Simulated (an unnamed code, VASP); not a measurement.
# Ni (Ni(111)) in two plane-wave programs

Aim: how closely do two programs agree when they are given the same cell, functional and k mesh?

Method: plane waves, with VASP 6.6.1 beside it; band structure at r2SCAN, in the unnamed code.

## Step 1: Set-up

The cell holds 7 atoms: 7 Ni. Its edges and angles: a = 2.489 Å, b = 2.489 Å, c = 30.194 Å, α = 90.0°, β = 90.0°, γ = 60.0°. Vacuum lies along c.

Coordinates:

```xyz
7
Lattice="2.4890 0.0000 0.0000 1.2445 2.1556 0.0000 0.0000 0.0000 30.1936" Properties=species:S:1:pos:R:3
Ni    0.0000    0.0000    9.0000
Ni    1.2445    0.7185   11.0323
Ni    2.4890    1.4370   13.0645
Ni    0.0000    0.0000   15.0968
Ni    1.2445    0.7185   17.1291
Ni    2.4890    1.4370   19.1614
Ni    0.0000    0.0000   21.1936
```

## Step 2: VASP: band structure, r2SCAN

Levels along a path test the potential and the projectors away from the mesh points.

Lines of VASP's logs that name or quote its potential files are left out.

Contents of INCAR:

```
SYSTEM = Ni
PREC = Normal
ENCUT = 300
EDIFF = 1E-06
NELM = 120
ISMEAR = -1
SIGMA = 0.1
LREAL = .FALSE.
ALGO = Normal
METAGGA = R2SCAN
LASPH = .TRUE.
NBANDS = 62
ISPIN = 2
MAGMOM = 1 1 1 1 1 1 1
LMAXMIX = 4
LORBIT = 11
LWAVE = .FALSE.
LCHARG = .TRUE.
IDIPOL = 3
LDIPOL = .TRUE.
DIPOL = 0.5 0.5 0.5
LVHAR = .TRUE.
LVACPOTAV = .TRUE.
LELF = .TRUE.
NEDOS = 1500
```

Contents of POSCAR:

```
Ni
1.0
    2.4890158698      0.0000000000      0.0000000000
    1.2445079349      2.1555509736      0.0000000000
    0.0000000000      0.0000000000     30.1936376853
Ni
7
Direct
    0.0000000000      0.0000000000      0.2980760415
    0.3333333333      0.3333333333      0.3653840277
    0.6666666667      0.6666666667      0.4326920138
    0.0000000000      0.0000000000      0.5000000000
    0.3333333333      0.3333333333      0.5673079862
    0.6666666667      0.6666666667      0.6346159723
    0.0000000000      0.0000000000      0.7019239585
```

Contents of KPOINTS:

```
Automatic mesh
0
Gamma
21 21 1
0 0 0
```

Contents of KPOINTS_OPT:

```
Line mode
14
Line-mode
Reciprocal
  0.00000000   0.00000000   0.00000000 GAMMA
  0.00000000  -0.50000000   0.00000000 M

  0.00000000  -0.50000000   0.00000000 M
  0.33333333  -0.33333333   0.00000000 K

  0.33333333  -0.33333333   0.00000000 K
  0.00000000   0.00000000   0.00000000 GAMMA
```

PAW data sets: Ni (PBE family, release 64).

Command:

```bash
$ mpirun -np 2 vasp_std
```

Numbers of over 12 decimals in the logs are rounded to 6 here.

Log:

```text
[banner, memory and clock lines left out]
running    2 mpi-ranks, on    1 nodes
 distrk:  each k-point on    2 cores,    1 groups
 distr:  one band on    1 cores,    2 groups

 POSCAR found type information on POSCAR Ni
 POSCAR found :  1 types and       7 ions
|                                                                             |
|               ----> ADVICE to this user running VASP <----                  |
|                                                                             |
|     You enforced a specific xc type in the INCAR file but a different       |
|     [... a line on the potential file left out ...]
|     I HOPE YOU KNOW WHAT YOU ARE DOING!                                     |
|                                                                             |

 LDA part: xc-table for (None), standard interpolation
 POSCAR, INCAR and KPOINTS ok, starting setup
 FFT: planning ... GRIDC
 FFT: planning ... GRID_SOFT
 FFT: planning ... GRID
 WAVECAR not read
 entering main loop
       N       E                     dE             d eps       ncg     rms          rms(c)
DAV:   1     0.384624570439E+03    0.38462E+03   -0.22207E+04 12048   0.911E+02
DAV:   2    -0.550325762917E+02   -0.43966E+03   -0.40612E+03 11948   0.245E+02
DAV:   3    -0.979954950476E+02   -0.42963E+02   -0.39933E+02 13024   0.963E+01
DAV:   4    -0.988648917761E+02   -0.86940E+00   -0.86731E+00 13506   0.164E+01
DAV:   5    -0.988835389153E+02   -0.18647E-01   -0.18646E-01 17402   0.150E+00    0.273E+01
DAV:   6    -0.914128663521E+02    0.74707E+01   -0.83475E+01 14378   0.104E+02    0.362E+01
DAV:   7    -0.101886030678E+03   -0.10473E+02   -0.58866E+01 14696   0.127E+02    0.476E+01
DAV:   8    -0.895560451408E+02    0.12330E+02   -0.47902E+01 16968   0.673E+01    0.361E+01
DAV:   9    -0.839202831107E+02    0.56358E+01   -0.19787E+01 16200   0.447E+01    0.226E+01
DAV:  10    -0.845155087323E+02   -0.59523E+00   -0.23854E+01 14738   0.645E+01    0.232E+01
DAV:  11    -0.848025681140E+02   -0.28706E+00   -0.13856E+01 14200   0.393E+01    0.279E+01
DAV:  12    -0.819063565223E+02    0.28962E+01   -0.32209E+00 14940   0.245E+01    0.133E+01
DAV:  13    -0.820630318325E+02   -0.15668E+00   -0.71270E-01 13470   0.638E+00    0.950E+00
DAV:  14    -0.821008616142E+02   -0.37830E-01   -0.27726E+00 19890   0.144E+01    0.515E+00
[...]
DAV:  49    -0.822858217075E+02    0.49724E-05   -0.64264E-07  8990   0.319E-03    0.938E-04
DAV:  50    -0.822858205730E+02    0.11345E-05   -0.48936E-07  8708   0.249E-03    0.811E-04
DAV:  51    -0.822858265775E+02   -0.60046E-05   -0.52987E-07  8984   0.317E-03    0.454E-04
DAV:  52    -0.822858144817E+02    0.12096E-04   -0.65358E-07  8998   0.296E-03    0.545E-04
DAV:  53    -0.822858185038E+02   -0.40221E-05   -0.10748E-07  8240   0.157E-03    0.471E-04
DAV:  54    -0.822858198194E+02   -0.13156E-05   -0.27295E-07  8814   0.209E-03    0.438E-04
DAV:  55    -0.822858186434E+02    0.11760E-05   -0.11403E-07  8332   0.145E-03    0.430E-04
DAV:  56    -0.822858195345E+02   -0.89104E-06   -0.25768E-07  8486   0.184E-03
|                                                                             |
|           W    W    AA    RRRRR   N    N  II  N    N   GGGG   !!!           |
|           W    W   A  A   R    R  NN   N  II  NN   N  G    G  !!!           |
|           W    W  A    A  R    R  N N  N  II  N N  N  G       !!!           |
|           W WW W  AAAAAA  RRRRR   N  N N  II  N  N N  G  GGG   !            |
|           WW  WW  A    A  R   R   N   NN  II  N   NN  G    G                |
|           W    W  A    A  R    R  N    N  II  N    N   GGGG   !!!           |
|                                                                             |
|     Did not find any points to average over, which means that no vacuum     |
|     field-free region was found. Please increase the size of  your cell     |
|     in the dimension of the dipole correction to obtain accurate            |
|     workfunction values.                                                    |
|                                                                             |

   1 F= -.82285820E+02 E0= -.82146535E+02  d E =-.278570E+00  mag=     5.3350
 Start KPOINTS_OPT (optional k-point list driver)
k-point batch [1-42\42]
       N       E                     dE             ncg
DAV:   1     0.174028323687E+05   -0.54399E+05    10568
DAV:   2    -0.539851479887E+02   -0.17457E+05    10478
DAV:   3    -0.166984387030E+04   -0.16159E+04    11388
DAV:   4    -0.170186388996E+04   -0.32020E+02    11702
DAV:   5    -0.170272462466E+04   -0.86073E+00    15470
DAV:   6    -0.170273086098E+04   -0.62363E-02    12494
DAV:   7    -0.170273107960E+04   -0.21863E-03    15598
DAV:   8    -0.170273108204E+04   -0.24390E-05     8058
DAV:   9    -0.170273108242E+04   -0.37889E-06     6780
|                                                                             |
|           W    W    AA    RRRRR   N    N  II  N    N   GGGG   !!!           |
|           W    W   A  A   R    R  NN   N  II  NN   N  G    G  !!!           |
|           W    W  A    A  R    R  N N  N  II  N N  N  G       !!!           |
|           W WW W  AAAAAA  RRRRR   N  N N  II  N  N N  G  GGG   !            |
|           WW  WW  A    A  R   R   N   NN  II  N   NN  G    G                |
|           W    W  A    A  R    R  N    N  II  N    N   GGGG   !!!           |
|                                                                             |
|     Did not find any points to average over, which means that no vacuum     |
|     field-free region was found. Please increase the size of  your cell     |
|     in the dimension of the dipole correction to obtain accurate            |
|     workfunction values.                                                    |
|                                                                             |
```

Hardware: 2 MPI ranks of Intel Xeon 6975P-C (Granite Rapids), shared host.

OUTCAR, selected parts (step 2):

```text
ion  position               nearest neighbor table
   1  0.000  0.000  0.298-   2 2.49   2 2.49   2 2.49
   2  0.333  0.333  0.365-   3 2.49   3 2.49   3 2.49   1 2.49   1 2.49   1 2.49
   3  0.667  0.667  0.433-   2 2.49   2 2.49   2 2.49   4 2.49   4 2.49   4 2.49
   4  0.000  0.000  0.500-   3 2.49   5 2.49   3 2.49   5 2.49   3 2.49   5 2.49
   5  0.333  0.333  0.567-   6 2.49   6 2.49   6 2.49   4 2.49   4 2.49   4 2.49
   6  0.667  0.667  0.635-   5 2.49   5 2.49   5 2.49   7 2.49   7 2.49   7 2.49
   7  0.000  0.000  0.702-   6 2.49   6 2.49   6 2.49

  LATTYP: Found a hexagonal cell.
 ALAT       =     2.4890158697
 C/A-ratio  =    12.1307533843

 Subroutine GETGRP returns: Found 12 space group operations
 (whereof 12 operations were pure point group operations)

The static configuration has the point symmetry D_3d.

 Found     48 irreducible k-points:

   k-points           NKPTS =     48   k-points in BZ     NKDIM =     48   number of bands    NBANDS=     62

   dimension x,y,z NGX =    12 NGY =   12 NGZ =  128
   dimension x,y,z NGXF=    24 NGYF=   24 NGZF=  256

   ENCUT  =  300.0 eV  22.05 Ry    4.70 a.u.   3.52  3.52 42.64*2*pi/ulx,y,z

   NELECT =      70.0000    total number of electrons

 k-points in reciprocal lattice and weights: Automatic mesh
   0.00000000  0.00000000  0.00000000       0.002
   0.04761905  0.00000000  0.00000000       0.014
   0.09523810  0.00000000  0.00000000       0.014
   0.14285714 -0.00000000  0.00000000       0.014
   0.19047619  0.00000000  0.00000000       0.014
   0.23809524  0.00000000  0.00000000       0.014
   0.28571429 -0.00000000  0.00000000       0.014
   0.33333333 -0.00000000  0.00000000       0.014
   0.38095238  0.00000000  0.00000000       0.014
[...]
-0.38095238  0.28571429  0.00000000       0.027
  -0.33333333  0.33333333  0.00000000       0.005

 dipolmoment           0.000000      0.000000      0.000000 electrons x Angstroem

 average (electrostatic) potential at core
       1 -94.6755       2 -94.8818       3 -94.7946       4 -94.7954       5 -94.7946
       6 -94.8818       7 -94.6755

 E-fermi :   1.8860

 spin component 1
 k-point     1 :       0.0000    0.0000    0.0000
  band No.  band energies     occupation
    ...
     39       0.6997      0.99999
     40       0.7906      0.99998
     41       0.7909      0.99998
     42       1.3730      0.99412
     43       1.7963      0.71029
     44       6.5057      0.00000
     45       6.7349      0.00000
     46       7.2042      0.00000
     47       8.1935      0.00000
     48       8.5114      0.00000
    ...

 k-point     2 :       0.0476    0.0000    0.0000
  band No.  band energies     occupation
    ...
     38       0.5979      1.00000
     39       0.7001      0.99999
     40       0.7934      0.99998
     41       0.8823      0.99996
     42       1.6677      0.89872
     43       2.1209      0.08718
     44       6.5759      0.00000
     45       6.8080      0.00000
     46       7.2683      0.00000
     47       8.2633      0.00000
    ...

 k-point     3 :       0.0952    0.0000    0.0000
  band No.  band energies     occupation
    ...
     37       0.6003      1.00000
     38       0.6838      0.99999
     39       0.7014      0.99999
     40       0.8004      0.99998
     41       1.2928      0.99735
     42       2.2117      0.03708
     43       2.7742      0.00014
     44       6.7850      0.00000
     45       7.0273      0.00000
     46       7.4590      0.00000
    ...

 k-point     4 :       0.1429   -0.0000    0.0000
  band No.  band energies     occupation
    ...
     37       0.6029      1.00000
     38       0.7041      0.99999
     39       0.8113      0.99998
     40       0.9474      0.99992
     41       1.7641      0.77195
     42       2.8423      0.00007
     43       3.5573      0.00000
     44       7.1286      0.00000
     45       7.3927      0.00000
     46       7.7733      0.00000
    ...

 k-point     5 :       0.1905    0.0000    0.0000
  band No.  band energies     occupation
    ...
     36       0.5249      1.00000
     37       0.6056      1.00000
     38       0.7084      0.99999
     39       0.8244      0.99998
     40       1.2560      0.99817
     41       2.2770      0.01964
     42       3.5336      0.00000
     43       4.4282      0.00000
     44       7.5967      0.00000
     45       7.9041      0.00000
    ...

 k-point     6 :       0.2381    0.0000    0.0000
  band No.  band energies     occupation
    ...
     36       0.6123      1.00000
     37       0.6956      0.99999
     38       0.7149      0.99999
     39       0.8375      0.99997
     40       1.6129      0.93881
     41       2.8386      0.00007
     42       4.2783      0.00000
     43       5.3724      0.00000
     44       8.1709      0.00000
     45       8.5596      0.00000
    ...

  Total       -4.6421024     -4.6421024     -3.0944796     -0.0000000      0.0000000      0.0000000
  in kB      -45.9117557    -45.9117557    -30.6053115     -0.0000000      0.0000000      0.0000000
  external PRESSURE =     -40.8096076 kB  Pullay stress =       0.0000000 kB

  energy-cutoff  :      300.00
  volume of cell :      161.99
      direct lattice vectors                 reciprocal lattice vectors
     2.489015870  0.000000000  0.000000000     0.401765217 -0.231959256  0.000000000
     1.244507935  2.155550974  0.000000000     0.000000000  0.463918512  0.000000000
     0.000000000  0.000000000 30.193637685     0.000000000  0.000000000  0.033119560

 POSITION                                       TOTAL-FORCE (eV/Angst)
 -----------------------------------------------------------------------------------
      0.00000      0.00000      9.00000        -0.000000     -0.000000      0.258780
      1.24451      0.71852     11.03227        -0.000000      0.000000     -0.113864
      2.48902      1.43703     13.06455         0.000000     -0.000000     -0.012164
      0.00000      0.00000     15.09682         0.000000     -0.000000      0.000000
      1.24451      0.71852     17.12909        -0.000000     -0.000000      0.012164
      2.48902      1.43703     19.16136         0.000000      0.000000      0.113864
      0.00000      0.00000     21.19364         0.000000      0.000000     -0.258780
 -----------------------------------------------------------------------------------
    total drift:                                0.000000      0.000000      0.000000

  FREE ENERGIE OF THE ION-ELECTRON SYSTEM (eV)
  ---------------------------------------------------
  free  energy   TOTEN  =       -82.2858195345 eV

  energy  without entropy=      -82.0072497929  energy(sigma->0) =      -82.14653466

 total charge
# of ion       s       p       d       tot
------------------------------------------
    1        0.508   0.404   8.275   9.187
    2        0.510   0.516   8.289   9.315
    3        0.514   0.517   8.298   9.330
    4        0.514   0.518   8.296   9.328
    5        0.514   0.517   8.298   9.330
    6        0.510   0.516   8.289   9.315
    7        0.508   0.404   8.275   9.187
--------------------------------------------------
tot          3.579   3.392  58.020  64.991

 magnetization (x)
# of ion       s       p       d       tot
------------------------------------------
    1       -0.005  -0.037   0.874   0.832
    2       -0.008  -0.044   0.850   0.798
    3       -0.010  -0.041   0.794   0.743
    4       -0.011  -0.043   0.804   0.750
    5       -0.010  -0.041   0.794   0.743
    6       -0.008  -0.044   0.850   0.798
    7       -0.005  -0.037   0.874   0.832
--------------------------------------------------
tot         -0.059  -0.288   5.841   5.494

[... 6 further parts left out ...]
```

With spin, VASP writes an ELF for each channel. SCAN-type functionals tend to overstate the moments of itinerant magnets.

[end of part 1 of 2]

[Lines on the potential files, build, host, timing and source positions are cut from VASP's logs without a mark.]

[Logs are printed without paths, hosts, clocks, repeated set-up lines and the standing remarks that a program may print on its own settings, such as how far it seeks lower states.]

[Hosts, paths, dates, database ids (printed as entryN), source tags and the programs' standing remarks are cut or masked in the printed files.]
